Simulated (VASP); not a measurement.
# LuSi2Pt2 in VASP: further runs

Runs on LuSi2Pt2. Level: PBE. Tasks: single point, molecular dynamics.

Program: VASP 6.6.1. These are calculated values, not measurements. Logs are shortened: lines on timing, memory, paths and dates and some standing lists are left out, and cuts for length are marked.

**1. The slab as given**

The cell holds a slab with vacuum, 5 atoms: a = 3.977 Å, b = 5.538 Å, c = 14.859 Å, α = 90.00°, β = 90.00°, γ = 110.11°.

The cell was built by a generator and needn't be a form met in nature.

**2. Single point, PBE**

The input, INCAR:

```
SYSTEM = LuSi2Pt2
PREC = Accurate
ENCUT = 520
EDIFF = 1E-7
ISMEAR = 1
SIGMA = 0.15
LREAL = .False.
LASPH = .True.
NELM = 100
ALGO = Normal
ISIF = 2
LWAVE = .False.
LCHARG = .True.
GGA = PE
LELF = .True.
LVHAR = .True.
NBANDS = 34
```

The input, KPOINTS:

```
Automatic mesh
0
Gamma
  4 3 1
  0 0 0
```

The input, POSCAR:

```
LuSi2Pt2
1.0
   -3.9766210000      0.0000000000      0.0000000000
    1.9037580000      5.2000280000      0.0000000000
    0.0000000000      0.0000000000    -14.8588340000
Si Lu Pt
2 1 2
Direct
    0.5569811433      0.1002154219      0.8784319819
    0.3687902816      0.7294404953      0.9591830018
    0.8303827206      0.7201153532      0.7741516595
    0.7406251148      0.4875464132      0.9739098640
    0.1753596232      0.3358897298      0.8405883665
```

Potentials or basis: VASP PAW PBE potentials, release 64 (Si, Lu, Pt).

Started as:

```bash
> cat potpaw_PBE.64/Si/POTCAR potpaw_PBE.64/Lu/POTCAR potpaw_PBE.64/Pt/POTCAR > POTCAR
> mpirun -np 1 vasp_std > vasp.out
```

OUTCAR:

```text
SYSTEM = LuSi2Pt2
   PREC = Accurate
   ENCUT = 520
   EDIFF = 1E-7
   ISMEAR = 1
   LREAL = .False.
   LASPH = .True.
   NELM = 100
   ISIF = 2
   GGA = PE

 ion  position               nearest neighbor table
   1  0.557  0.100  0.878-   2 2.27   5 2.38   5 2.42   4 2.46   3 3.10   3 3.32
   2  0.369  0.729  0.959-   1 2.27   4 2.32   4 2.40   5 2.70   3 3.32   3 3.47
   3  0.830  0.720  0.774-   5 2.91   5 3.06   1 3.10   4 3.21   2 3.32   1 3.32   5 3.36   2 3.47

   4  0.741  0.488  0.974-   2 2.32   2 2.40   1 2.46   5 2.90   5 2.94   3 3.21
   5  0.175  0.336  0.841-   1 2.38   1 2.42   2 2.70   4 2.90   3 2.91   4 2.94   3 3.06   3 3.36

  LATTYP: Found a simple monoclinic cell.
 ALAT       =     3.9766210000
 B/A-ratio  =     3.7365476871
 C/A-ratio  =     1.3925293237
 COS(beta)  =    -0.3437899608

  Lattice vectors:

 A1 = (  -3.9766210000,   0.0000000000,   0.0000000000)
 A2 = (   0.0000000000,   0.0000000000,  14.8588340000)
 A3 = (   1.9037580000,   5.2000280000,   0.0000000000)

Analysis of symmetry for initial positions (statically):
=====================================================================
 Subroutine PRICEL returns:
 Original cell was already a primitive cell.

 Routine SETGRP: Setting up the symmetry group for a
 simple monoclinic supercell.

 Subroutine GETGRP returns: Found  1 space group operations
 (whereof  1 operations were pure point group operations)
 out of a pool of  4 trial point group operations.

The static configuration has the point symmetry C_1 .

Analysis of symmetry for dynamics (positions and initial velocities):
=====================================================================
 Subroutine PRICEL returns:
 Original cell was already a primitive cell.

 Routine SETGRP: Setting up the symmetry group for a
 simple monoclinic supercell.

 Subroutine GETGRP returns: Found  1 space group operations
 (whereof  1 operations were pure point group operations)
 out of a pool of  4 trial point group operations.

The dynamic configuration has the point symmetry C_1 .

 Subroutine INISYM returns: Found  1 space group operations
 (whereof  1 operations are pure point group operations),
 and found     1 'primitive' translations

----------------------------------------------------------------------------------------

                                     Primitive cell

  volume of cell :     307.2590

  direct lattice vectors                    reciprocal lattice vectors
    -3.976621000  0.000000000  0.000000000    -0.251469778  0.092064428  0.000000000
     1.903758000  5.200028000  0.000000000     0.000000000  0.192306657  0.000000000
     0.000000000  0.000000000-14.858834000     0.000000000  0.000000000 -0.067300032

  length of vectors
     3.976621000  5.537561352 14.858834000     0.267792659  0.192306657  0.067300032

  position of ions in fractional coordinates (direct lattice)
     0.556981143  0.100215422  0.878431982
     0.368790282  0.729440495  0.959183002
     0.830382721  0.720115353  0.774151659
     0.740625115  0.487546413  0.973909864
     0.175359623  0.335889730  0.840588367

  ion indices of the primitive-cell ions
   primitive index   ion index
                 1           1
                 2           2
                 3           3
                 4           4
                 5           5

----------------------------------------------------------------------------------------

 KPOINTS: Automatic mesh

Automatic generation of k-mesh.
 Grid dimensions read from file:
 generate k-points for:    4    3    1

 Generating k-lattice:

  Cartesian coordinates                     Fractional coordinates (reciprocal lattice)
    -0.062867444  0.023016107  0.000000000     0.250000000  0.000000000  0.000000000
     0.000000000  0.064102219  0.000000000     0.000000000  0.333333333  0.000000000
     0.000000000  0.000000000 -0.067300032     0.000000000  0.000000000  1.000000000

  Length of vectors
     0.066948165  0.064102219  0.067300032

  Shift w.r.t. Gamma in fractional coordinates (k-lattice)
     0.000000000  0.000000000  0.000000000

 Subroutine IBZKPT returns following result:
 ===========================================

 Found      7 irreducible k-points:

 Following reciprocal coordinates:
            Coordinates               Weight
  0.000000  0.000000  0.000000      1.000000
  0.250000 -0.000000  0.000000      2.000000
  0.500000 -0.000000  0.000000      1.000000
  0.000000  0.333333  0.000000      2.000000
  0.250000  0.333333  0.000000      2.000000
  0.500000  0.333333  0.000000      2.000000
 -0.250000  0.333333  0.000000      2.000000
   k-points           NKPTS =      7   k-points in BZ     NKDIM =      7   number of bands    NBANDS=     34
   number of dos      NEDOS =    301   number of ions     NIONS =      5
   total plane-waves  NPLWV = 141120
   dimension x,y,z NGX =    30 NGY =   42 NGZ =  112
   dimension x,y,z NGXF=    60 NGYF=   84 NGZF=  224
   ions per type =               2   1   2
   NGX,Y,Z   is equivalent  to a cutoff of  12.54, 12.61, 12.53 a.u.
   NGXF,Y,Z  is equivalent  to a cutoff of  25.08, 25.22, 25.06 a.u.
 SYSTEM =  LuSi2Pt2
   PREC   = accura    normal or accurate (medium, high low for compatibility)
   ISTART =      0    job   : 0-new  1-cont  2-samecut
   ICHARG =      2    charge: 1-file 2-atom 10-const
   ISPIN  =      1    spin polarized calculation?
   LNONCOLLINEAR =      F non collinear calculations
   LSORBIT =      F    spin-orbit coupling
   LASPH  =      T    aspherical Exc in radial PAW
   ENCUT  =  520.0 eV  38.22 Ry    6.18 a.u.   7.39 10.30 27.63*2*pi/ulx,y,z
   NELM   =    100;   NELMIN=  2; NELMDL= -5     # of ELM steps
   EDIFF  = 0.1E-06   stopping-criterion for ELM
   LREAL  =      F    real-space projection
   EDIFFG = 0.1E-05   stopping-criterion for IOM
   NSW    =      0    number of steps for IOM
   IBRION =     -1    ionic relax: 0-MD 1-quasi-New 2-CG
   NFREE  =      0    steps in history (QN), initial steepest desc. (CG)
   ISIF   =      2    stress and relaxation
   ISYM   =      2    0-nonsym 1-usesym 2-fastsym
   POTIM  = 0.5000    time-step for ionic-motion
   TEBEG  =    0.0;   TEEND  =   0.0 temperature during run
   PSTRESS=    0.0 pullay stress
   NELECT =      53.0000    total number of electrons
   NUPDOWN=      -1.0000    fix difference up-down
   EMIN   =  10.00;   EMAX   =-10.00  energy-range for DOS
   EFERMI =   0.00;   METHOD = LEGACY
   ISMEAR =     1;   SIGMA  =   0.15  broadening in eV -4-tet -1-fermi 0-gaus
   EFERMI_NEDOS =   21; number of points for ismear=-14 and -15
   IALGO  =     38    algorithm
   IMIX   =      4    mixing-type and parameters
     AMIX     =   0.40;   BMIX     =  1.00
     AMIX_MAG =   1.60;   BMIX_MAG =  1.00
  volume/ion in A,a.u.               =      61.45       414.70
  Fermi-wavevector in a.u.,A,eV,Ry     =   0.911308  1.722123 11.299401  0.830483
  Thomas-Fermi vector in A             =   2.035572
   LORBIT       =      0    0 simple, 1 ext, 2 COOP (PROOUT), +10 PAW based schemes
   GGA     = PE    functional components
   LHFCALC =     F    Hartree Fock is set to
   AEXX    =    0.0000 exact exchange contribution
   IVDW    =     0    specifies the selected vdW correction
   LEPSILON=     F    determine dielectric tensor
   LRPA    =     F    only Hartree local field effects (RPA)
 non-spin polarized calculation
 Methfessel and Paxton  Order N= 1 SIGMA  =   0.15
  energy-cutoff  :      520.00
  volume of cell :      307.26
 maximum number of plane-waves:      8335
 NGX is ok and might be reduce to    30
   NGX = 15   NGY = 21   NGZ = 55

 number of electron      53.0000002 magnetization

 Free energy of the ion-electron system (eV)
  ---------------------------------------------------
  ext. energy  EPLUGINS =         0.00000000
  ---------------------------------------------------
  free energy    TOTEN  =       -27.95573267 eV

  energy without entropy =      -27.94016915  energy(sigma->0) =      -27.95054483

 E-fermi :  -0.4763     XC(G=0):  -4.7383

 val. band max:       -0.5315333777   @ k =  -0.2500   0.3333   0.0000
 cond. band min:      -0.4522769025   @ k =   0.5000   0.3333   0.0000
 fundamental gap:      0.0792564752
 Fermi energy:        -0.4763397020

 k-point     1 :       0.0000    0.0000    0.0000
  band No.  band energies     occupation
      1     -58.0886      2.00000
      2     -28.8649      2.00000
      3     -28.6106      2.00000
      4     -28.5850      2.00000
      5     -10.8251      2.00000
      6      -8.0725      2.00000
[... 26 lines left out ...]
     33       2.9038      0.00000
     34       3.0823      0.00000

 k-point     2 :       0.2500   -0.0000    0.0000
  band No.  band energies     occupation
      1     -58.0880      2.00000
      2     -28.8623      2.00000
      3     -28.6141      2.00000
      4     -28.6075      2.00000
      5     -10.3467      2.00000
      6      -7.8274      2.00000
[... 26 lines left out ...]
     33       2.0888     -0.00000
     34       3.1256      0.00000

 k-point     3 :       0.5000   -0.0000    0.0000
  band No.  band energies     occupation
      1     -58.0875      2.00000
      2     -28.8597      2.00000
      3     -28.6411      2.00000
      4     -28.6061      2.00000
      5      -9.7378      2.00000
      6      -7.6431      2.00000
[... 26 lines left out ...]
     33       2.6202      0.00000
     34       2.8785      0.00000

 k-point     4 :       0.0000    0.3333    0.0000
  band No.  band energies     occupation
      1     -58.0886      2.00000
      2     -28.8646      2.00000
      3     -28.6123      2.00000
      4     -28.5849      2.00000
      5     -10.3513      2.00000
      6      -8.8683      2.00000
[... 26 lines left out ...]
     33       2.8377      0.00000
     34       3.0973      0.00000

 k-point     5 :       0.2500    0.3333    0.0000
  band No.  band energies     occupation
      1     -58.0880      2.00000
      2     -28.8620      2.00000
      3     -28.6142      2.00000
      4     -28.6085      2.00000
      5      -9.8457      2.00000
      6      -8.6782      2.00000
[... 26 lines left out ...]
     33       2.4024     -0.00000
     34       3.0265      0.00000

 k-point     6 :       0.5000    0.3333    0.0000
  band No.  band energies     occupation
      1     -58.0875      2.00000
      2     -28.8597      2.00000
      3     -28.6412      2.00000
      4     -28.6058      2.00000
      5      -9.7112      2.00000
      6      -7.6713      2.00000
[... 26 lines left out ...]
     33       2.4037     -0.00000
     34       2.9893      0.00000

 k-point     7 :      -0.2500    0.3333    0.0000
  band No.  band energies     occupation
      1     -58.0880      2.00000
      2     -28.8622      2.00000
      3     -28.6145      2.00000
      4     -28.6072      2.00000
      5     -10.2252      2.00000
      6      -8.0649      2.00000
[... 26 lines left out ...]
     33       2.1202     -0.00000
     34       3.0487      0.00000

------------------------ aborting loop because EDIFF is reached ----------------------------------------

  FORCE on cell =-STRESS in cart. coord.  units (eV):
  Direction    XX          YY          ZZ          XY          YZ          ZX
  --------------------------------------------------------------------------------------
  -------------------------------------------------------------------------------------
  Total       -3.2617699     -5.0680778     -3.2083865      0.3800771      0.2609376      0.0260367
  in kB      -17.0082364    -26.4270838    -16.7298731      1.9818812      1.3606381      0.1357662
  external PRESSURE =     -20.0550644 kB  Pullay stress =       0.0000000 kB

 VOLUME and BASIS-vectors are now :
 -----------------------------------------------------------------------------
  energy-cutoff  :      520.00
  volume of cell :      307.26
      direct lattice vectors                 reciprocal lattice vectors
    -3.976621000  0.000000000  0.000000000    -0.251469778  0.092064428  0.000000000
     1.903758000  5.200028000  0.000000000     0.000000000  0.192306657  0.000000000
     0.000000000  0.000000000-14.858834000     0.000000000  0.000000000 -0.067300032

 POSITION                                       TOTAL-FORCE (eV/Angst)
 -----------------------------------------------------------------------------------
     -2.02412      0.52112    -13.05247        -0.020996      1.046215      0.813185
     -0.07786      3.79311    -14.25234         0.565055     -1.518027     -0.354838
     -1.93119      3.74462    -11.50299        -0.182779     -0.297523     -1.500617
     -2.01702      2.53525    -14.47117        -0.601425      0.773210      0.910550
     -0.05789      1.74664    -12.49016         0.240145     -0.003876      0.131720
 -----------------------------------------------------------------------------------
    total drift:                                0.000931      0.000610      0.000037

  FREE ENERGIE OF THE ION-ELECTRON SYSTEM (eV)
  ---------------------------------------------------
  free  energy   TOTEN  =       -27.9557326743 eV

  energy  without entropy=      -27.9401691518  energy(sigma->0) =      -27.95054483
```

Wall time 86 s (1 thread of Intel Xeon 6975P-C (Granite Rapids), shared host); peak memory 0.38 GiB.

What came out:

```yaml
Free_energy: -27.9557 eV
Largest_force: 1.658 eV/Å
Band_gap_on_the_k_mesh: none (metal or under the smearing width)
```

Forces in eV/Å, atoms in the order of the input:
```
Si  -0.021  1.046  0.813
Si   0.565 -1.518 -0.355
Lu  -0.183 -0.298 -1.501
Pt  -0.601  0.773  0.911
Pt   0.240 -0.004  0.132
```

Caveat: the k mesh is coarse (spacing up to 0.42 Å⁻¹), so the values aren't converged.

**3. Single point, PBE**

The input, INCAR:

```
ALGO = Normal ; EDIFF = 1E-6
ENCUT = 520 ; GGA = PE
ISIF = 2 ; ISMEAR = 1
LASPH = True ; LCHARG = False
LREAL = False ; LWAVE = False
NBANDS = 34 ; NELM = 100
PREC = Accurate ; SIGMA = 0.15
```

The input, KPOINTS:

```
k-points
0
Gamma
  4 3 1
```

The input, POSCAR:

```
LuSi2Pt2
1.0
   -3.9766210000      0.0000000000      0.0000000000
    1.9037580000      5.2000280000      0.0000000000
    0.0000000000      0.0000000000    -14.8588340000
Si Lu Pt
2 1 2
Direct
    0.5733254173      0.1226037629      0.8704815600
    0.3874930639      0.7376021821      0.9693264626
    0.8134193846      0.6926251166      0.7753482541
    0.7463951295      0.5093255267      0.9734728176
    0.1797579912      0.3343678149      0.8396364748
```

Potentials or basis: VASP PAW PBE potentials, release 64 (Si, Lu, Pt).

Started as:

```bash
> cat potpaw_PBE.64/Si/POTCAR potpaw_PBE.64/Lu/POTCAR potpaw_PBE.64/Pt/POTCAR > POTCAR
> mpirun -np 1 vasp_std > vasp.out
```

Wall time 80 s (1 thread of Intel Xeon 6975P-C (Granite Rapids), shared host); peak memory 0.39 GiB.

The run converged. Its results:

```
Free energy            : -27.9315 eV
Largest force          : 2.106 eV/Å
Band gap on the k mesh : none (metal or under the smearing width)
```

Forces in eV/Å, atoms in the order of the input:
```
Si  -0.044 -0.909 -0.218
Si   1.634  0.339  0.468
Lu  -0.300  0.181 -1.343
Pt  -1.777 -0.147  1.120
Pt   0.487  0.536 -0.027
```

Levels at points of the mesh, in eV from the Fermi level:
```csv
k point,band 22,band 23,band 24,band 25,band 26,band 27,band 28,band 29,band 30,band 31
"(0.00, 0.00, 0.00)",-2.55,-2.05,-1.90,-1.64,-0.67,0.66,0.77,1.14,1.47,2.18
"(0.50, 0.00, 0.00)",-2.87,-2.56,-2.52,-1.10,-0.66,-0.49,0.26,0.90,1.55,2.33
```

Caveat: the k mesh is coarse (spacing up to 0.42 Å⁻¹), so the values aren't converged.

**4. Single point, PBE**

The input, INCAR:

```
ALGO = Fast ; EDIFF = 1E-7
ENCUT = 520 ; GGA = PE
ISIF = 2 ; ISMEAR = 1
LASPH = True ; LCHARG = True
LELF = True ; LREAL = False
LVHAR = True ; LWAVE = False
NBANDS = 34 ; NELM = 100
PREC = Accurate ; SIGMA = 0.15
```

KPOINTS is that of step 3.

The input, POSCAR:

```
LuSi2Pt2
1.0
   -3.9766210000      0.0000000000      0.0000000000
    1.9037580000      5.2000280000      0.0000000000
    0.0000000000      0.0000000000    -14.8588340000
Si Lu Pt
2 1 2
Direct
    0.5704152890      0.1079446111      0.8648655069
    0.3322721734      0.7517349907      0.9716958275
    0.8015096212      0.6678154425      0.7807821260
    0.7642982918      0.5295413794      0.9697985724
    0.1809052226      0.3364789574      0.8389046543
```

Started as:

```bash
> cat potpaw_PBE.64/Si/POTCAR potpaw_PBE.64/Lu/POTCAR potpaw_PBE.64/Pt/POTCAR > POTCAR
> mpirun -np 1 vasp_std > vasp.out
```

It took 3 min on 1 thread of Intel Xeon 6975P-C (Granite Rapids), shared host; peak memory 0.4 GiB.

It converged, with:

```
Free energy            : -27.9789 eV
Largest force          : 2.451 eV/Å
Band gap on the k mesh : none (metal or under the smearing width)
```

Forces on the atoms (eV/Å):
```
Si   0.263 -0.343 -0.213
Si  -2.184  0.597  0.388
Lu  -0.491  0.677 -0.778
Pt   1.938 -0.863  1.227
Pt   0.474 -0.069 -0.625
```

Levels at points of the mesh, in eV from the Fermi level:
```tsv
k point	band 22	band 23	band 24	band 25	band 26	band 27	band 28	band 29	band 30	band 31
(0.00, 0.00, 0.00)	-2.63	-2.28	-1.91	-1.69	-0.79	0.42	0.93	1.26	1.49	2.18
(0.50, 0.00, 0.00)	-2.96	-2.83	-2.58	-1.28	-0.86	-0.73	0.35	0.99	1.70	2.36
```

Caveat: the k mesh is coarse (spacing up to 0.42 Å⁻¹), so the values aren't converged. The run has no spin-orbit coupling, so splittings on Lu, Pt are missing.

[end of part 1 of 2]
